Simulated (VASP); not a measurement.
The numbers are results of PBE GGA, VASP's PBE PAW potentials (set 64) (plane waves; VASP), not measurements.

Input for VASP

### POSCAR
```
GaAs
1
    0.0000000000     2.8739525438     2.8739525438
    2.8739525438     0.0000000000     2.8739525438
    2.8739525438     2.8739525438     0.0000000000
Ga As
1 1
Direct
  0.0000000000   0.0000000000   0.0000000000
  0.2500000000   0.2500000000   0.2500000000
```

KPOINTS:
```
k-points along high-symmetry lines
15
Line-mode
Reciprocal
  0.000000   0.000000   0.000000 ! GAMMA
 -0.500000  -0.500000   0.000000 ! X

 -0.500000  -0.500000   0.000000 ! X
 -0.375000  -0.375000   0.250000 ! U

 -0.375000   0.000000   0.375000 ! K
  0.000000   0.000000   0.000000 ! GAMMA

  0.000000   0.000000   0.000000 ! GAMMA
  0.000000   0.000000   0.500000 ! L

  0.000000   0.000000   0.500000 ! L
 -0.500000  -0.250000   0.250000 ! W

 -0.500000  -0.250000   0.250000 ! W
 -0.500000  -0.500000   0.000000 ! X
```

### INCAR
```
! general
SYSTEM  = GaAs
PREC    = Accurate
ENCUT   = 520   ! plane-wave cut-off (eV)
LREAL   = .FALSE.
LASPH   = .TRUE.
ICHARG  = 11   ! fixed density

! electronic loop
EDIFF   = 1E-6   ! SCF stop (eV)
NELM    = 100   ! most electronic steps
ALGO    = Normal
LMAXMIX = 4

! smearing
ISMEAR  = 0   ! Gaussian
SIGMA   = 0.05

! functional
GGA     = PE   ! PBE

! output
LWAVE   = .FALSE.
LCHARG  = .FALSE.
```

POTCAR, in this order: Ga_d As (PBE.64 set). Program: vasp_std. Read from the step before: CHGCAR.

Output

File OSZICAR:
```
       N       E                     dE             d eps       ncg     rms          rms(c)
DAV:   1     0.799335442250E+02    0.79934E+02   -0.92733E+03  2396   0.188E+03
DAV:   2    -0.351179954434E+00   -0.80285E+02   -0.77263E+02  2520   0.325E+02
DAV:   3    -0.666746621553E+01   -0.63163E+01   -0.62359E+01  2975   0.742E+01
DAV:   4    -0.677944100989E+01   -0.11197E+00   -0.11174E+00  2718   0.108E+01
DAV:   5    -0.678134370661E+01   -0.19027E-02   -0.19026E-02  2948   0.124E+00
DAV:   6    -0.678141164366E+01   -0.67937E-04   -0.67936E-04  3163   0.205E-01
DAV:   7    -0.678141256832E+01   -0.92466E-06   -0.92503E-06  2694   0.183E-02
   1 F= -.67814126E+01 E0= -.67812468E+01  d E =-.331439E-03
```

**OUTCAR**
```
 val. band max:        3.4824897844   @ k =   0.0000   0.0000   0.0000

 cond. band min:       3.6345018462   @ k =   0.0000   0.0000   0.0000



 k-point     1 :       0.0000    0.0000    0.0000
  band No.  band energies     occupation
      1     -11.2490      2.00000
      2     -11.2490      2.00000
      3     -11.2490      2.00000
      4     -11.1814      2.00000
      5     -11.1814      2.00000
      6      -8.8985      2.00000
      7       3.4825      1.98297
      8       3.4825      1.98297
      9       3.4825      1.98297
     10       3.6345      0.05569
     11       7.1943      0.00000
     12       7.1943      0.00000
     13       7.1943      0.00000

 k-point     2 :      -0.0357   -0.0357    0.0000
  band No.  band energies     occupation
      1     -11.2505      2.00000
      2     -11.2485      2.00000
      3     -11.2485      2.00000
      4     -11.1816      2.00000
      5     -11.1813      2.00000
      6      -8.8798      2.00000
      7       2.9365      2.00000
      8       3.4205      1.99997
      9       3.4205      1.99997
     10       4.1773      0.00000
     11       7.1229      0.00000
     12       7.2802      0.00000
     13       7.2802      0.00000

 k-point     3 :      -0.0714   -0.0714    0.0000
  band No.  band energies     occupation
      1     -11.2549      2.00000
      2     -11.2471      2.00000
      3     -11.2471      2.00000
      4     -11.1822      2.00000
      5     -11.1809      2.00000
      6      -8.8239      2.00000
      7       2.3252      2.00000
      8       3.2510      2.00000
      9       3.2510      2.00000
     10       4.7732      0.00000
     11       6.9358      0.00000
     12       7.5210      0.00000
     13       7.5210      0.00000

 k-point     4 :      -0.1071   -0.1071    0.0000
  band No.  band energies     occupation
      1     -11.2617      2.00000
      2     -11.2447      2.00000
      3     -11.2447      2.00000
      4     -11.1832      2.00000
...
```

The density is held fixed in this step, so its total energy and stress have no physical meaning.

The compound is GaAs in the zinc blende structure. It was relaxed first, which changed the volume by +5 %.
